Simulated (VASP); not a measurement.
Calculation: AM05 GGA, VASP's PBE PAW potentials (set 64) (plane waves; VASP).

Input for VASP

**INCAR**
```
SYSTEM = NbC
PREC = Accurate
ENCUT = 520
EDIFF = 1E-7
NELM = 100
ALGO = Normal
LREAL = .FALSE.
LASPH = .TRUE.
ISMEAR = 1
SIGMA = 0.1
GGA = AM
LMAXMIX = 4
LWAVE = .FALSE.
LCHARG = .FALSE.
ISIF = 2
```

File POSCAR:
```
NbC
1
    0.0000000000     2.1750865642     2.1750865642
    2.1750865642     0.0000000000     2.1750865642
    2.1750865642     2.1750865642     0.0000000000
Nb C
1 1
Direct
  0.0000000000   0.0000000000   0.0000000000
  0.5000000000   0.5000000000   0.5000000000
```

KPOINTS:
```
Automatic mesh
0
Gamma
  14 14 14
0 0 0
```

POTCAR, in this order: Nb_sv C (PBE.64 set). Program: vasp_std.

What will the output report for the number of irreducible k-points (NKPTS), largest plane-wave count, number of space-group operations, FFT grid (NGX, NGY, NGZ)?

| Property | Value |
|---|---|
| number of irreducible k-points (NKPTS) | 104 |
| largest plane-wave count | 568 |
| number of space-group operations | 48 |
| FFT grid (NGX, NGY, NGZ) | 24 × 24 × 24 |

The compound is NbC in the rock salt structure. This cell is one point of a volume scan, at 0.94 of the reference volume. The electron count is odd and the run is not spin-polarised, which forces a metal.
